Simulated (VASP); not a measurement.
# MgAs2C (R3m) in VASP: a series of runs, part 2 of 2

VASP 6.6.1. The steps go on from the part before.

## 3. Single point, PBE

The input, INCAR:

```
SYSTEM = MgAs2C
PREC = Accurate
ENCUT = 520
EDIFF = 1E-6
ISMEAR = 1
SIGMA = 0.001
LREAL = .FALSE.
LASPH = .TRUE.
NELM = 100
ALGO = Normal
ISIF = 2
LWAVE = .FALSE.
LCHARG = .FALSE.
GGA = PE
NBANDS = 16
```

The input, KPOINTS:

```
regular mesh
0
G
  6 6 6
  0 0 0
```

The input, POSCAR:

```
MgAs2C
1.0
    1.5390595468      0.8885764436      8.7365915422
   -1.5390595468      0.8885764436      8.7365915422
    0.0000000000     -1.7771528874      8.7365915421
Mg C As
1 1 2
Direct
    0.9736400220     -0.0263599780     -0.0263599780
    0.4946589902      0.4946589902      0.4946589902
    0.4188659005      0.4188659005      0.4188659005
    0.8628350872      0.8628350872      0.8628350872
```

Potentials or basis: VASP PAW PBE potentials, release 64 (Mg, C, As).

On the command line:

```sh
$ cat potpaw_PBE.64/Mg/POTCAR potpaw_PBE.64/C/POTCAR potpaw_PBE.64/As/POTCAR > POTCAR
$ mpirun -np 1 vasp_std > vasp.out
```

OUTCAR:

```text
SYSTEM = MgAs2C
   PREC = Accurate
   ENCUT = 520
   EDIFF = 1E-6
   ISMEAR = 1
   LREAL = .FALSE.
   LASPH = .TRUE.
   NELM = 100
   ISIF = 2
   GGA = PE

 ion  position               nearest neighbor table
   1  0.974  0.974  0.974-   4 2.90
   2  0.495  0.495  0.495-   3 1.99   4 2.00   4 2.00   4 2.00
   3  0.419  0.419  0.419-   2 1.99
   4  0.863  0.863  0.863-   2 2.00   2 2.00   2 2.00   1 2.90

  LATTYP: Found a trigonal (rhomboedric) cell.
 ALAT       =     8.9155091924
 COS(alpha) =     0.9403996874

  Lattice vectors:

 A1 = (   1.5390595468,   0.8885764436,   8.7365915422)
 A2 = (  -1.5390595468,   0.8885764436,   8.7365915422)
 A3 = (   0.0000000000,  -1.7771528874,   8.7365915421)

Analysis of symmetry for initial positions (statically):
=====================================================================
 Subroutine PRICEL returns:
 Original cell was already a primitive cell.

 Routine SETGRP: Setting up the symmetry group for a
 trigonal (rhombohedral) supercell.

 Subroutine GETGRP returns: Found  6 space group operations
[... 174 lines left out ...]
 cond. band min:       4.8726502842   @ k =  -0.1667   0.3333   0.1667
 fundamental gap:      0.0370983170
 Fermi energy:         4.8355606979

 k-point     1 :       0.0000    0.0000    0.0000
  band No.  band energies     occupation
      1     -12.4485      2.00000
      2      -8.1794      2.00000
      3      -3.5223      2.00000
      4       0.7510      2.00000
      5       1.1092      2.00000
      6       2.7306      2.00000
[... 433 lines left out ...]
      3      -4.5835      2.00000
      4      -1.2638      2.00000
      5       0.0438      2.00000
      6       0.6204      2.00000
[... 8 lines left out ...]
     15      11.5378      0.00000
     16      12.1806      0.00000

 [... further k-points ...]

------------------------ aborting loop because EDIFF is reached ----------------------------------------

  FORCE on cell =-STRESS in cart. coord.  units (eV):
  Direction    XX          YY          ZZ          XY          YZ          ZX
  --------------------------------------------------------------------------------------
  -------------------------------------------------------------------------------------
  Total        1.0587260      1.0587260      0.4996703      0.0000000      0.0000000      0.0000000
  in kB       23.6619558     23.6619559     11.1673627      0.0000000      0.0000000      0.0000000
  external PRESSURE =      19.4970915 kB  Pullay stress =       0.0000000 kB

 VOLUME and BASIS-vectors are now :
 -----------------------------------------------------------------------------
  energy-cutoff  :      520.00
  volume of cell :       71.69
      direct lattice vectors                 reciprocal lattice vectors
     1.539059547  0.888576444  8.736591542     0.324873720  0.187565930  0.038153705
    -1.539059547  0.888576444  8.736591542    -0.324873720  0.187565930  0.038153705
     0.000000000 -1.777152887  8.736591542     0.000000000 -0.375131859  0.038153705

 POSITION                                       TOTAL-FORCE (eV/Angst)
 -----------------------------------------------------------------------------------
      0.00000     -0.00000     25.51889         0.000000     -0.000000      0.064212
      0.00000     -0.00000     12.96490         0.000000      0.000000     -0.150648
      0.00000     -0.00000     10.97838         0.000000      0.000000     -0.310306
      0.00000     -0.00000     22.61471         0.000000     -0.000000      0.396742
 -----------------------------------------------------------------------------------
    total drift:                                0.000000      0.000000     -0.000068

  FREE ENERGIE OF THE ION-ELECTRON SYSTEM (eV)
  ---------------------------------------------------
  free  energy   TOTEN  =       -18.0600691604 eV

  energy  without entropy=      -18.0600505729  energy(sigma->0) =      -18.06006296
```

OSZICAR:

```text
N       E                     dE             d eps       ncg     rms          rms(c)
DAV:   1     0.493305326653E+02    0.49331E+02   -0.60695E+03  1024   0.826E+02
DAV:   2    -0.148850956491E+02   -0.64216E+02   -0.58873E+02  1448   0.134E+02
DAV:   3    -0.192047877642E+02   -0.43197E+01   -0.42795E+01  1288   0.367E+01
DAV:   4    -0.192459925376E+02   -0.41205E-01   -0.41198E-01  1344   0.424E+00
DAV:   5    -0.192463261057E+02   -0.33357E-03   -0.33356E-03  1320   0.387E-01    0.749E+00
DAV:   6    -0.180575954907E+02    0.11887E+01   -0.24712E+00  1320   0.120E+01    0.280E+00
DAV:   7    -0.180762247059E+02   -0.18629E-01   -0.72890E-01  1184   0.481E+00    0.199E+00
DAV:   8    -0.180627913568E+02    0.13433E-01   -0.45826E-02  1360   0.147E+00    0.896E-01
DAV:   9    -0.180608918284E+02    0.18995E-02   -0.13105E-02  1344   0.754E-01    0.182E-01
DAV:  10    -0.180601281178E+02    0.76371E-03   -0.18867E-03  1464   0.330E-01    0.802E-02
DAV:  11    -0.180604088440E+02   -0.28073E-03   -0.77817E-04  1280   0.216E-01    0.699E-02
DAV:  12    -0.180600915667E+02    0.31728E-03   -0.22177E-04  1272   0.112E-01    0.301E-02
DAV:  13    -0.180601316247E+02   -0.40058E-04   -0.58720E-05  1384   0.554E-02    0.372E-02
DAV:  14    -0.180600741119E+02    0.57513E-04   -0.29068E-05  1256   0.383E-02    0.229E-02
DAV:  15    -0.180600708730E+02    0.32389E-05   -0.31196E-06  1280   0.129E-02    0.144E-02
DAV:  16    -0.180600698419E+02    0.10310E-05   -0.64183E-07   912   0.691E-03    0.972E-03
DAV:  17    -0.180600691604E+02    0.68156E-06   -0.18744E-07   552   0.345E-03
   1 F= -.18060069E+02 E0= -.18060063E+02  d E =-.185874E-04
```

Run time: 5.1 min. Hardware: 1 thread of Intel Xeon Platinum 8375C at 2.90GHz (Ice Lake), shared host; peak memory 0.68 GiB.

What came out:

```
Free energy            : -18.0601 eV
Pressure               : 1.9 GPa
Largest force          : 0.397 eV/Å
Band gap on the k mesh : none (metal or under the smearing width)
```

Forces in eV/Å, atoms in the order of the input:
```
Mg   0.000  0.000  0.064
C    0.000  0.000 -0.151
As   0.000  0.000 -0.310
As   0.000  0.000  0.397
```

Stress tensor (GPa, compression positive):
```
2.37 0.00 0.00
0.00 2.37 0.00
0.00 0.00 1.12
```

Caveat: the k mesh is coarse (spacing up to 0.39 Å⁻¹), so the values aren't converged.
